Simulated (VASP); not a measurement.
These are PBEsol GGA, VASP's PBE PAW potentials (set 64) (plane waves; VASP) values and carry that method's errors.

Gaps are without spin-orbit coupling.

Question: Order these relaxed crystals by band gap, smallest first: ZnCdSe2, R3m (160); AgI, F-43m (216); AlGaP2, P-4m2 (115); ZnF2, P4_2/mnm (136).

Answer: ZnCdSe2, R3m (160) (0.62 eV), AgI, F-43m (216) (1.20 eV), AlGaP2, P-4m2 (115) (1.48 eV), ZnF2, P4_2/mnm (136) (3.35 eV)
